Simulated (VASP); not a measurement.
Write the native input for VASP 6.6.1 that does the following.

| Item | Value |
| --- | --- |
| Task | single point |
| Functional | r2SCAN |
| Potentials or basis | VASP PAW PBE potentials, release 64 (P, Sb, Ga_d) |
| Cutoff | 520 eV |
| k mesh | 8 × 8 × 8 |
| Occupations | fermi-dirac, width 0.02 eV |
| Spin | no spin polarisation |
| Dipole correction | no |
| Further INCAR settings | ALGO = Normal; EDIFF = 1e-07; NBANDS = 26 |

Ga2SbP:

```
CELL_PARAMETERS angstrom
2.05021 1.18369 6.66423
-2.05021 1.18369 6.66423
0.00000 -2.36738 6.66423
ATOMIC_POSITIONS crystal
P 0.00010 0.00010 0.00010
Sb 0.50030 0.50030 0.50030
Ga 0.63214 0.63214 0.63214
Ga 0.11746 0.11746 0.11746
```

The cell was built by a generator and needn't be a form met in nature.

The cell isn't the ideal one: uniaxial_z strain -0.7%.

The input as run:

POSCAR

```
Ga2SbP
1.0
    2.0502117293      1.1836902938      6.6642305113
   -2.0502117293      1.1836902938      6.6642305113
    0.0000000000     -2.3673805876      6.6642305113
P Sb Ga
1 1 2
Direct
    0.0000986830      0.0000986830      0.0000986830
    0.5002963673      0.5002963673      0.5002963673
    0.6321420717      0.6321420717      0.6321420717
    0.1174628781      0.1174628781      0.1174628781
```

INCAR.step1

```
  ALGO = Normal
  EDIFF = 1E-4
  ENCUT = 520
  GGA = PE
  ISMEAR = -1
  LASPH = True
  LCHARG = False
  LREAL = False
  LWAVE = True
  NBANDS = 26
  NELM = 100
  PREC = Accurate
  SIGMA = 0.02
```

INCAR.step2

```
  ALGO = Normal
  EDIFF = 1E-7
  ENCUT = 520
  ISIF = 2
  ISMEAR = -1
  ISTART = 1
  LASPH = True
  LCHARG = True
  LELF = True
  LMIXTAU = True
  LREAL = False
  LVHAR = True
  LWAVE = False
  METAGGA = R2SCAN
  NBANDS = 26
  NELM = 100
  PREC = Accurate
  SIGMA = 0.02
```

KPOINTS

```
k-points
0
Gamma
  8 8 8
```

Potentials or basis: VASP PAW PBE potentials, release 64 (P, Sb, Ga_d).

The run is started by

```sh
$ cat potpaw_PBE.64/P/POTCAR potpaw_PBE.64/Sb/POTCAR potpaw_PBE.64/Ga_d/POTCAR > POTCAR
$ cp INCAR.step1 INCAR
$ mpirun -np 1 vasp_std > vasp.out
$ cp INCAR.step2 INCAR
$ mpirun -np 1 vasp_std > vasp.out
```

It gave:

```
Pressure               : 0.5 GPa
Largest force          : 0.009 eV/Å
Band gap on the k mesh : none (metal or under the smearing width)
```

Caveat: the PAW data sets were made with another functional, which shifts forces and pressure a little.

Wall time 33 min on 1 thread of Intel(R) Xeon(R) Platinum 8259CL CPU @ 2.50GHz (Skylake/Cascade Lake), on a shared host, peak memory 0.53 GiB.
